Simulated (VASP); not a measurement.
These are PBE GGA, VASP's PBE PAW potentials (set 64) (plane waves; VASP 6.6.1) values and carry that method's errors.

Input for VASP

KPOINTS:
```
Automatic mesh
0
Gamma
13 13 13
0 0 0
```

### INCAR
```
GGA  =  PE   ! PBE
EDIFF  =  1E-6   ! SCF stop (eV)
LCHARG  =  F
LREAL  =  F   ! projection in real space or not
ALGO  =  Normal
PREC  =  Accurate
LWAVE  =  F
NELM  =  100
ISIF  =  2   ! forces and stress, cell fixed
LMAXMIX  =  4
SYSTEM  =  ZnCu2SnSe4
LASPH  =  T   ! aspherical one-centre terms
ISMEAR  =  1
SIGMA  =  0.05   ! width (eV)
ENCUT  =  300
```

### POSCAR
```
ZnCu2SnSe4
6.9919780
 -0.4097349849   0.4097349849   0.8150058539
  0.4097349849  -0.4097349849   0.8150058539
  0.4097349849   0.4097349849  -0.8150058539
Zn Cu Sn Se
1 2 1 4
direct
  0.7500000000   0.2500000000   0.5000000000
  0.2500000000   0.7500000000   0.5000000000
  0.0000000000   0.0000000000   0.0000000000
  0.5000000000   0.5000000000   0.0000000000
  0.6297500000   0.6365300000   0.5262400000
  0.3634700000   0.8897100000   0.9932200000
  0.1102900000   0.1035100000   0.4737600000
  0.8964900000   0.3702500000   0.0067800000
```

POTCAR, in this order: Zn Cu Sn_d Se (PBE.64 set). Program: vasp_std.

Output of the run:

**OSZICAR**
```
       N       E                     dE             d eps       ncg     rms          rms(c)
DAV:   1     0.571548722783E+03    0.57155E+03   -0.23263E+04 25926   0.137E+03
DAV:   2     0.548188452058E+02   -0.51673E+03   -0.50408E+03 25966   0.385E+02
DAV:   3    -0.264185602065E+02   -0.81237E+02   -0.79804E+02 33747   0.165E+02
DAV:   4    -0.311657965214E+02   -0.47472E+01   -0.46971E+01 32260   0.409E+01
DAV:   5    -0.313619229012E+02   -0.19613E+00   -0.19578E+00 36321   0.877E+00    0.124E+01
DAV:   6    -0.314246407107E+02   -0.62718E-01   -0.33672E+01 39225   0.876E+01    0.955E+00
DAV:   7    -0.294715897478E+02    0.19531E+01   -0.82225E+00 33782   0.661E+01    0.479E+00
DAV:   8    -0.296796724186E+02   -0.20808E+00   -0.39897E+00 40089   0.231E+01    0.331E+00
DAV:   9    -0.295656332993E+02    0.11404E+00   -0.12511E+00 35642   0.184E+01    0.697E-01
DAV:  10    -0.295623796547E+02    0.32536E-02   -0.94713E-02 37452   0.554E+00    0.208E-01
DAV:  11    -0.295634457171E+02   -0.10661E-02   -0.11799E-02 39899   0.181E+00    0.148E-01
DAV:  12    -0.295636062879E+02   -0.16057E-03   -0.17749E-03 40372   0.101E+00    0.808E-02
DAV:  13    -0.295635969538E+02    0.93342E-05   -0.10276E-03 40952   0.528E-01    0.241E-02
DAV:  14    -0.295636062246E+02   -0.92708E-05   -0.14721E-04 37724   0.186E-01    0.126E-02
DAV:  15    -0.295636107998E+02   -0.45752E-05   -0.21705E-05 34275   0.433E-02    0.452E-03
DAV:  16    -0.295636114606E+02   -0.66083E-06   -0.13004E-06 21340   0.129E-02
   1 F= -.29563611E+02 E0= -.29563647E+02  d E =0.107386E-03
```

OUTCAR:
```
------------------------ aborting loop because EDIFF is reached ----------------------------------------
  FORCE on cell =-STRESS in cart. coord.  units (eV):
  Direction    XX          YY          ZZ          XY          YZ          ZX
  --------------------------------------------------------------------------------------
  Total        1.3164652      1.3164652      1.4475936     -0.0000001      0.0000000      0.0000000
  in kB       11.2743888     11.2743888     12.3973900     -0.0000012      0.0000000      0.0000000
  external PRESSURE =      11.6487225 kB  Pullay stress =       0.0000000 kB
  volume of cell :      187.08
      direct lattice vectors                 reciprocal lattice vectors
    -2.864858000  2.864858000  5.698503000     0.000000000  0.174528720  0.087742342
     2.864858000 -2.864858000  5.698503000     0.174528720  0.000000000  0.087742342
     2.864858000  2.864858000 -5.698503000     0.174528720  0.174528720  0.000000000
 POSITION                                       TOTAL-FORCE (eV/Angst)
 -----------------------------------------------------------------------------------
      0.00000      2.86486      2.84925         0.000000     -0.000000     -0.000000
      2.86486      0.00000      2.84925         0.000000     -0.000000     -0.000000
      0.00000      0.00000      0.00000         0.000000     -0.000000      0.000000
      0.00000      0.00000      5.69850         0.000000     -0.000000     -0.000000
      1.52703      1.48818      4.21712         0.113333      0.008246     -0.044383
      4.35304      1.33783      1.48138         0.008246     -0.113333      0.044383
      1.33783      1.37668     -1.48138        -0.113333     -0.008246     -0.044383
     -1.48818      1.52703      7.17989        -0.008246      0.113333      0.044383
 -----------------------------------------------------------------------------------
    total drift:                                0.000111      0.000110      0.000085
  FREE ENERGIE OF THE ION-ELECTRON SYSTEM (eV)
  ---------------------------------------------------
  free  energy   TOTEN  =       -29.5636114606 eV

  energy  without entropy=      -29.5637188462  energy(sigma->0) =      -29.56364726
```
(Selected blocks of OUTCAR.)

File OUTCAR:
```
 val. band max:        3.8052679398   @ k =   0.0769   0.0000   0.0000

 cond. band min:       3.8392541779   @ k =   0.0000   0.0000   0.0000


 Fermi energy:         3.8230546461

 k-point     1 :       0.0000    0.0000    0.0000
  band No.  band energies     occupation
      1     -18.3669      2.00000
      2     -18.3641      2.00000
      3     -18.3641      2.00000
      4     -18.3116      2.00000
      5     -18.3089      2.00000
      6     -10.4451      2.00000
      7      -9.2440      2.00000
      8      -9.2397      2.00000
      9      -9.2397      2.00000
     10      -4.0407      2.00000
     11      -3.2970      2.00000
     12      -3.2478      2.00000
     13      -3.2477      2.00000
     14      -3.2442      2.00000
     15      -3.1652      2.00000
     16      -1.6320      2.00000
     17      -1.0316      2.00000
     18      -0.7694      2.00000
     19      -0.2213      2.00000
     20      -0.2075      2.00000
     21      -0.2075      2.00000
     22       0.3768      2.00000
     23       0.3768      2.00000
     24       0.7688      2.00000
     25       0.7688      2.00000
     26       0.8037      2.00000
     27       1.5970      2.00000
     28       1.7543      2.00000
     29       1.8854      2.00000
     30       2.0967      2.00000
     31       2.1545      2.00000
     32       2.1545      2.00000
     33       2.2887      2.00000
     34       3.5988      2.00000
     35       3.7905      1.88354
     36       3.7905      1.88353
     37       3.8393      0.48224
     38       5.5521      0.00000
     39       6.1275      0.00000
     40       7.2442      0.00000
     41       7.2442      0.00000
     42       8.2553      0.00000
     43       8.5576      0.00000

 k-point     2 :       0.0769    0.0000    0.0000
  band No.  band energies     occupation
      1     -18.3668      2.00000
      2     -18.3640      2.00000
      3     -18.3640      2.00000
      4     -18.3114      2.00000
      5     -18.3089      2.00000
...
```

At this cut-off the stress carries a Pulay error, which pulls relaxed volumes low. Unless said otherwise, spin-orbit coupling is left out, though it shifts the bands of the heavy elements here.

The structure comes from a computed database's ZnCu2SnSe4 entry (space group I-4). The cell was not relaxed at this level. The run is one of a series of settings (KPOINTS 13×13×13 Γ-centred mesh against the base run), some of them coarse on purpose.
